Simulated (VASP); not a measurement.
# HfIn4SiO6 (P1) in VASP: further runs

Aim: see how the results for HfIn4SiO6 move with the level of theory and the settings. Levels: PBE+D3(BJ), PBEsol+D3(BJ). Tasks: single point.

Program: VASP 6.6.1. These are calculated values, not measurements. Logs are shortened: lines on timing, memory, paths and dates and some standing lists are left out, and cuts for length are marked.

## Step 1: The cell of the first run

The typed cell holds 12 atoms: a = 5.332 Å, b = 5.522 Å, c = 9.654 Å, α = 92.40°, β = 99.58°, γ = 117.67°.

## Step 2: Single point, PBE+D3(BJ)

File INCAR:

```
PREC = Accurate
ENCUT = 520
EDIFF = 1E-6
ISMEAR = -1
SIGMA = 0.05
LREAL = F
LASPH = T
NELM = 80
ALGO = Normal
ISIF = 2
LWAVE = F
LCHARG = F
GGA = PE
IVDW = 12
NBANDS = 63
```

File KPOINTS:

```
Automatic mesh
0
Gamma
  4 4 2
```

File POSCAR:

```
HfIn4SiO6
1.0
    5.3316200000      0.0159300000     -0.0483700000
   -2.5793300000      4.8819800000     -0.0191400000
   -1.5181300000     -1.2221600000      9.4552500000
Hf In Si O
1 4 1 6
Direct
    0.2380200000      0.0692800000      0.4027900000
    0.1454700000      0.5747100000      0.8703800000
    0.5244500000      0.7222000000      0.3488100000
    0.5731300000      0.3131600000      0.1209600000
    0.8825000000      0.3853100000      0.5641500000
    0.8811200000      0.9477000000      0.0377300000
    0.2644200000      0.4061300000      0.4886800000
    0.9571300000      0.7888600000      0.4878800000
    0.8398900000      0.6393800000      0.9858400000
    0.9905500000      0.0027000000      0.2137000000
    0.1366500000      0.2037300000      0.9786400000
    0.5666700000      0.9468400000      0.0004400000
```

Potentials or basis: VASP PAW PBE potentials, release 64 (Hf_pv, In_d, Si, O).

Run with:

```sh
$ cat potpaw_PBE.64/Hf_pv/POTCAR potpaw_PBE.64/In_d/POTCAR potpaw_PBE.64/Si/POTCAR potpaw_PBE.64/O/POTCAR > POTCAR
$ mpirun -np 1 vasp_std > vasp.out
```

OUTCAR:

```text
PREC = Accurate
   ENCUT = 520
   EDIFF = 1E-6
   ISMEAR = -1
   LREAL = F
   LASPH = T
   NELM = 80
   ISIF = 2
   GGA = PE
   IVDW = 12
 IVDW          = 12

 ion  position               nearest neighbor table
   1  0.238  0.069  0.403-   8 1.92   7 1.94  10 1.97   3 3.03   5 3.11   3 3.30   3 3.30   4 3.48
                             5 3.59   5 3.89
   2  0.145  0.575  0.870-   9 2.27  11 2.32  12 2.32   5 2.97   6 3.47   6 3.51   4 3.83   4 3.99

   3  0.524  0.722  0.349-   7 2.32   8 2.32  10 2.82   1 3.03   4 3.21   1 3.30   1 3.30   5 3.59
                             5 3.71   4 3.94
   4  0.573  0.313  0.121-  12 2.27  11 2.29   9 2.32   6 3.21   3 3.21   6 3.29   6 3.31   1 3.48
                             2 3.83   3 3.94   2 3.99
   5  0.883  0.385  0.564-   7 2.23   8 2.25   2 2.97   1 3.11   1 3.59   3 3.59   3 3.71   1 3.89

   6  0.881  0.948  0.038-  11 1.65  12 1.65   9 1.66  10 1.67   4 3.21   4 3.29   4 3.31   2 3.47
                             2 3.51
   7  0.264  0.406  0.489-   1 1.94   5 2.23   3 2.32
   8  0.957  0.789  0.488-   1 1.92   5 2.25   3 2.32
   9  0.840  0.639  0.986-   6 1.66   2 2.27   4 2.32
  10  0.991  0.003  0.214-   6 1.67   1 1.97   3 2.82
  11  0.137  0.204  0.979-   6 1.65   4 2.29   2 2.32
  12  0.567  0.947  0.000-   6 1.65   4 2.27   2 2.32

  LATTYP: Found a triclinic cell.
 ALAT       =     5.3318632059
 B/A-ratio  =     3.0373845400
 C/A-ratio  =     1.0537865557
 COS(alpha) =     0.0208200874
 COS(beta)  =     0.4925404618
 COS(gamma) =     0.7175516149

  Lattice vectors:

 A1 = (  -5.3316200000,  -0.0159300000,   0.0483700000)
 A2 = ( -11.7244400000,   6.0722800000,  -9.3776500000)
 A3 = (  -2.7522900000,  -4.8979100000,   0.0675100000)

Analysis of symmetry for initial positions (statically):
=====================================================================
 Subroutine PRICEL returns:
 Original cell was already a primitive cell.

 Routine SETGRP: Setting up the symmetry group for a
 triclinic supercell.

 Subroutine GETGRP returns: Found  1 space group operations
 (whereof  1 operations were pure point group operations)
 out of a pool of  2 trial point group operations.

The static configuration has the point symmetry C_1 .

Analysis of symmetry for dynamics (positions and initial velocities):
=====================================================================
 Subroutine PRICEL returns:
 Original cell was already a primitive cell.

 Routine SETGRP: Setting up the symmetry group for a
 triclinic supercell.

 Subroutine GETGRP returns: Found  1 space group operations
 (whereof  1 operations were pure point group operations)
 out of a pool of  2 trial point group operations.

The dynamic configuration has the point symmetry C_1 .

 Subroutine INISYM returns: Found  1 space group operations
 (whereof  1 operations are pure point group operations),
 and found     1 'primitive' translations

----------------------------------------------------------------------------------------

                                     Primitive cell

  volume of cell :     245.8627

  direct lattice vectors                    reciprocal lattice vectors
     5.331620000  0.015930000 -0.048370000     0.187653328  0.099312622  0.042966401
    -2.579330000  4.881980000 -0.019140000    -0.000372184  0.204741805  0.026404613
    -1.518130000 -1.222160000  9.455250000     0.000959220  0.000922504  0.106034602

  length of vectors
     5.331863206  5.521506888  9.654022287     0.216616897  0.206437760  0.106042953

  position of ions in fractional coordinates (direct lattice)
     0.238020000  0.069280000  0.402790000
     0.145470000  0.574710000  0.870380000
     0.524450000  0.722200000  0.348810000
     0.573130000  0.313160000  0.120960000
     0.882500000  0.385310000  0.564150000
     0.881120000  0.947700000  0.037730000
     0.264420000  0.406130000  0.488680000
     0.957130000  0.788860000  0.487880000
     0.839890000  0.639380000  0.985840000
     0.990550000  0.002700000  0.213700000
     0.136650000  0.203730000  0.978640000
     0.566670000  0.946840000  0.000440000

  ion indices of the primitive-cell ions
   primitive index   ion index
                 1           1
                 2           2
                 3           3
                 4           4
                 5           5
                 6           6
                 7           7
                 8           8
                 9           9
                10          10
                11          11
                12          12

----------------------------------------------------------------------------------------

 KPOINTS: Automatic mesh

Automatic generation of k-mesh.
 Grid dimensions read from file:
 generate k-points for:    4    4    2

 Generating k-lattice:

  Cartesian coordinates                     Fractional coordinates (reciprocal lattice)
     0.046913332  0.024828156  0.010741600     0.250000000 -0.000000000  0.000000000
    -0.000093046  0.051185451  0.006601153     0.000000000  0.250000000  0.000000000
     0.000479610  0.000461252  0.053017301     0.000000000 -0.000000000  0.500000000

  Length of vectors
     0.054154224  0.051609440  0.053021477

  Shift w.r.t. Gamma in fractional coordinates (k-lattice)
     0.000000000  0.000000000  0.000000000

 Subroutine IBZKPT returns following result:
 ===========================================

 Found     20 irreducible k-points:

 Following reciprocal coordinates:
            Coordinates               Weight
  0.000000  0.000000  0.000000      1.000000
  0.250000 -0.000000  0.000000      2.000000
  0.500000 -0.000000  0.000000      1.000000
 -0.000000  0.250000  0.000000      2.000000
  0.250000  0.250000  0.000000      2.000000
  0.500000  0.250000  0.000000      2.000000
[... 12 lines left out ...]
  0.250000  0.500000  0.500000      2.000000
  0.500000  0.500000  0.500000      1.000000
   k-points           NKPTS =     20   k-points in BZ     NKDIM =     20   number of bands    NBANDS=     63
   number of dos      NEDOS =    301   number of ions     NIONS =     12
   total plane-waves  NPLWV = 120960
   dimension x,y,z NGX =    40 NGY =   42 NGZ =   72
   dimension x,y,z NGXF=    80 NGYF=   84 NGZF=  144
   ions per type =               1   4   1   6
   NGX,Y,Z   is equivalent  to a cutoff of  12.47, 12.65, 12.40 a.u.
   NGXF,Y,Z  is equivalent  to a cutoff of  24.94, 25.29, 24.80 a.u.
 SYSTEM =  unknown system
   PREC   = accura    normal or accurate (medium, high low for compatibility)
   ISTART =      0    job   : 0-new  1-cont  2-samecut
   ICHARG =      2    charge: 1-file 2-atom 10-const
   ISPIN  =      1    spin polarized calculation?
   LNONCOLLINEAR =      F non collinear calculations
   LSORBIT =      F    spin-orbit coupling
   LASPH  =      T    aspherical Exc in radial PAW
   ENCUT  =  520.0 eV  38.22 Ry    6.18 a.u.   9.91 10.27 17.95*2*pi/ulx,y,z
   NELM   =     80;   NELMIN=  2; NELMDL= -5     # of ELM steps
   EDIFF  = 0.1E-05   stopping-criterion for ELM
   LREAL  =      F    real-space projection
   EDIFFG = 0.1E-04   stopping-criterion for IOM
   NSW    =      0    number of steps for IOM
   IBRION =     -1    ionic relax: 0-MD 1-quasi-New 2-CG
   NFREE  =      0    steps in history (QN), initial steepest desc. (CG)
   ISIF   =      2    stress and relaxation
   ISYM   =      2    0-nonsym 1-usesym 2-fastsym
   POTIM  = 0.5000    time-step for ionic-motion
   TEBEG  =    0.0;   TEEND  =   0.0 temperature during run
   PSTRESS=    0.0 pullay stress
   NELECT =     102.0000    total number of electrons
   NUPDOWN=      -1.0000    fix difference up-down
   EMIN   =  10.00;   EMAX   =-10.00  energy-range for DOS
   EFERMI =   0.00;   METHOD = LEGACY
   ISMEAR =    -1;   SIGMA  =   0.05  broadening in eV -4-tet -1-fermi 0-gaus
   EFERMI_NEDOS =   21; number of points for ismear=-14 and -15
   IALGO  =     38    algorithm
   IMIX   =      4    mixing-type and parameters
     AMIX     =   0.40;   BMIX     =  1.00
     AMIX_MAG =   1.60;   BMIX_MAG =  1.00
  volume/ion in A,a.u.               =      20.49       138.26
  Fermi-wavevector in a.u.,A,eV,Ry     =   1.220986  2.307329 20.283658  1.490807
  Thomas-Fermi vector in A             =   2.356184
   LORBIT       =      0    0 simple, 1 ext, 2 COOP (PROOUT), +10 PAW based schemes
   GGA     = PE    functional components
   LHFCALC =     F    Hartree Fock is set to
   AEXX    =    0.0000 exact exchange contribution
   IVDW    =    12    specifies the selected vdW correction
   LEPSILON=     F    determine dielectric tensor
   LRPA    =     F    only Hartree local field effects (RPA)
 non-spin polarized calculation
  energy-cutoff  :      520.00
  volume of cell :      245.86
 maximum number of plane-waves:      6648
   NGX = 19   NGY = 21   NGZ = 35

 number of electron     102.0000003 magnetization

 Free energy of the ion-electron system (eV)
  ---------------------------------------------------
  ext. energy  EPLUGINS =         0.00000000
  ---------------------------------------------------
  free energy    TOTEN  =       -76.44511759 eV

  energy without entropy =      -76.44511504  energy(sigma->0) =      -76.44511631

 E-fermi :   4.0256     XC(G=0):  -8.7841

 val. band max:        3.5010295381   @ k =   0.5000   0.5000   0.5000
 cond. band min:       4.5495087725   @ k =   0.0000   0.0000   0.0000
 fundamental gap:      1.0484792344
 Fermi energy:         4.0255656785

 k-point     1 :       0.0000    0.0000    0.0000
  band No.  band energies     occupation
      1     -27.5892      2.00000
      2     -27.5090      2.00000
      3     -27.4734      2.00000
      4     -16.6299      2.00000
      5     -15.3780      2.00000
      6     -15.2871      2.00000
[... 1309 lines left out ...]
     62       8.6344      0.00000
     63       8.9887      0.00000

------------------------ aborting loop because EDIFF is reached ----------------------------------------

 Edisp (eV)   -2.05953

 E8    (eV) :    -0.9066

  FORCE on cell =-STRESS in cart. coord.  units (eV):
  Direction    XX          YY          ZZ          XY          YZ          ZX
  --------------------------------------------------------------------------------------
  -------------------------------------------------------------------------------------
  Total      -2.28254    -2.32759    -2.36580     0.01238    -0.05278    -0.04543
  in kB     -14.87428   -15.16788   -15.41687     0.08070    -0.34397    -0.29605
  external pressure =      -15.15 kB  Pullay stress =        0.00 kB

 VOLUME and BASIS-vectors are now :
 -----------------------------------------------------------------------------
  energy-cutoff  :      520.00
  volume of cell :      245.86
      direct lattice vectors                 reciprocal lattice vectors
     5.331620000  0.015930000 -0.048370000     0.187653328  0.099312622  0.042966401
    -2.579330000  4.881980000 -0.019140000    -0.000372184  0.204741805  0.026404613
    -1.518130000 -1.222160000  9.455250000     0.000959220  0.000922504  0.106034602

 POSITION                                       TOTAL-FORCE (eV/Angst)
 -----------------------------------------------------------------------------------
      0.47885     -0.15026      3.79564        -0.140671     -0.002529     -0.056051
     -2.02813      1.74430      8.21162         0.008643     -0.001946     -0.023233
      0.40384      3.10782      3.25890        -0.015134      0.013091     -0.035155
      2.06434      1.39014      1.10999         0.003611      0.006084      0.038081
      2.85486      1.20565      5.28412        -0.013343     -0.020079      0.014486
      2.19609      4.59458      0.29599        -0.003755     -0.001882      0.054146
     -0.37964      1.38969      4.60003         0.050024     -0.078555     -0.054939
      2.32766      3.27018      4.55163         0.049815      0.076488     -0.051657
      1.33217      1.92997      9.26850         0.019206     -0.039066     -0.001937
      4.94985     -0.23221      1.97262         0.072329      0.005297      0.134927
     -1.28262     -0.19927      9.24278         0.020272      0.046383     -0.015110
      0.57839      4.63094     -0.04137        -0.050996     -0.003287     -0.003557
 -----------------------------------------------------------------------------------
    total drift:                               -0.000354      0.000420     -0.001153

  FREE ENERGIE OF THE ION-ELECTRON SYSTEM (eV)
  ---------------------------------------------------
  free  energy   TOTEN  =       -78.5046522438 eV

  energy  without entropy=      -78.5046496875  energy(sigma->0) =      -78.50465097
```

It took 13 min on 1 thread of Intel Xeon 8259CL, shared host; peak memory 0.51 GiB.

What came out:

```yaml
Free_energy: -78.5047 eV
Pressure: -1.5 GPa
Largest_force: 0.153 eV/Å
Band_gap_on_the_k_mesh: 1.05 eV (least direct gap 1.24 eV)
Dispersion_energy_per_atom: -0.172 eV
```

Forces on the atoms (eV/Å):
```
Hf  -0.141 -0.003 -0.056
In   0.009 -0.002 -0.023
In  -0.015  0.013 -0.035
In   0.004  0.006  0.038
In  -0.013 -0.020  0.014
Si  -0.004 -0.002  0.054
O    0.050 -0.079 -0.055
O    0.050  0.076 -0.052
O    0.019 -0.039 -0.002
O    0.072  0.005  0.135
O    0.020  0.046 -0.015
O   -0.051 -0.003 -0.004
```

Levels at points of the mesh, in eV from the valence-band top:
```
           k point  band 47  band 48  band 49  band 50  band 51  band 52  band 53  band 54  band 55  band 56
(0.00, 0.00, 0.00)    -2.67    -2.50    -1.84    -1.52    -0.19     1.05     2.35     2.77     3.23     3.61
(0.50, 0.00, 0.00)    -2.63    -2.23    -1.96    -0.91    -0.38     1.49     1.99     2.19     2.50     3.47
(0.00, 0.50, 0.00)    -2.68    -2.22    -1.75    -1.29    -0.44     1.43     2.03     2.63     2.72     3.58
(0.50, 0.50, 0.00)    -2.61    -2.31    -1.92    -1.44    -0.25     2.04     2.11     2.35     2.82     3.26
(0.00, 0.00, 0.50)    -2.75    -2.56    -2.44    -0.79    -0.62     1.54     1.64     2.82     3.40     3.62
(0.50, 0.00, 0.50)    -2.63    -2.20    -1.96    -0.91    -0.26     1.31     1.87     2.25     2.83     3.32
(0.00, 0.50, 0.50)    -2.64    -2.23    -1.71    -1.36    -0.64     1.94     2.14     2.50     2.83     3.45
(0.50, 0.50, 0.50)    -2.61    -2.19    -1.86    -1.66     0.00     1.71     1.76     2.63     3.09     3.14
```

Caveat: three body term missing; spin-orbit coupling is left out, which moves the levels of the heavy elements. A k mesh can miss the band edges.

## Step 3: Single point, PBEsol+D3(BJ)

This run uses another cell than the first one, of 18.56 Å³/atom.

File INCAR:

```
SYSTEM = HfIn4SiO6
PREC     = Accurate       ! precision mode
ENCUT    = 520            ! plane-wave cutoff, eV
EDIFF    = 1E-6           ! SCF threshold, eV
ISMEAR   = -1             ! smearing method
SIGMA    = 0.05           ! smearing width, eV
LREAL    = .False.        ! projectors in reciprocal space
LASPH    = .True.         ! aspherical terms in the spheres
NELM     = 60             ! most SCF steps
ALGO     = Normal         ! electronic algorithm
ISIF     = 2              ! what is computed and relaxed
LWAVE    = .False.        ! write WAVECAR
LCHARG   = .False.        ! write CHGCAR
GGA      = PS             ! functional
IVDW     = 12             ! dispersion correction
NBANDS   = 63             ! bands
```

File KPOINTS:

```
regular mesh
0
Gamma
  4 4 2
  0 0 0
```

File POSCAR:

```
HfIn4SiO6
1.0
    5.2205102529      0.0351589832     -0.0337079557
   -2.5074453171      4.6730558503     -0.0243070938
   -1.4681089894     -1.1771202565      9.1161775028
Hf In Si O
1 4 1 6
Direct
    0.2393710331      0.0764370206      0.4075944582
    0.1469971564      0.5669075925      0.8656432866
    0.5232175723      0.7316649848      0.3413402647
    0.5772046627      0.3031928847      0.1286812972
    0.8758819245      0.3798592547      0.5659758436
    0.8820632334      0.9427411740      0.0342111704
    0.2751803255      0.4281167761      0.4963354767
    0.9444768610      0.7926679235      0.4937566385
    0.8447751936      0.6231544596      0.9886530409
    0.9777935380      0.0129456135      0.2152745417
    0.1489378450      0.2004616284      0.9733856278
    0.5641006543      0.9418506876     -0.0108516461
```

Potentials or basis: VASP PAW PBE potentials, release 64 (Hf_pv, In_d, Si, O).

Run with:

```sh
$ cat potpaw_PBE.64/Hf_pv/POTCAR potpaw_PBE.64/In_d/POTCAR potpaw_PBE.64/Si/POTCAR potpaw_PBE.64/O/POTCAR > POTCAR
$ mpirun -np 1 vasp_std > vasp.out
```

Wall time 7.8 min (1 thread of Intel Xeon Platinum 8259CL at 2.50GHz (Skylake/Cascade Lake), shared host); peak memory 0.47 GiB.

It converged, with:

* Free energy: -82.6293 eV
* Pressure: 0.0 GPa
* Largest force: 0.179 eV/Å
* Band gap on the k mesh: 1.03 eV (least direct gap 1.08 eV)
* Dispersion energy per atom: -0.178 eV

Forces on the atoms (eV/Å):
```
Hf  -0.113  0.007 -0.039
In   0.003  0.000 -0.041
In  -0.004  0.014 -0.005
In  -0.006  0.002  0.036
In  -0.015 -0.019  0.012
Si   0.005 -0.003  0.027
O    0.042 -0.060 -0.027
O    0.037  0.057 -0.032
O    0.037 -0.076 -0.023
O    0.064  0.007  0.168
O    0.044  0.077 -0.044
O   -0.094 -0.006 -0.032
```

Stress tensor (GPa, compression positive):
```
 0.05  0.01 -0.04
 0.01  0.01 -0.04
-0.04 -0.04 -0.11
```

Levels at points of the mesh, in eV from the valence-band top:
```tsv
k point	band 48	band 49	band 50	band 51	band 52	band 53	band 54	band 55
(0.00, 0.00, 0.00)	-2.83	-2.00	-1.45	-0.05	1.03	2.33	2.93	3.16
(0.50, 0.00, 0.00)	-2.34	-2.07	-1.01	-0.30	1.39	1.92	2.40	2.57
(0.00, 0.50, 0.00)	-2.25	-1.88	-1.35	-0.48	1.47	2.12	2.68	2.85
(0.50, 0.50, 0.00)	-2.42	-2.14	-1.54	-0.23	2.04	2.31	2.51	2.92
(0.00, 0.00, 0.50)	-2.84	-2.69	-0.87	-0.39	1.50	1.67	2.94	3.25
(0.50, 0.00, 0.50)	-2.27	-2.10	-1.00	-0.24	1.18	1.91	2.48	2.86
(0.00, 0.50, 0.50)	-2.31	-1.87	-1.42	-0.62	1.97	2.40	2.61	2.88
(0.50, 0.50, 0.50)	-2.34	-2.04	-1.76	0.00	1.73	2.02	2.64	3.15
```

Caveat: the PAW data sets were made with another functional, which shifts forces and pressure a little; spin-orbit coupling is left out, which moves the levels of the heavy elements. A k mesh can miss the band edges.
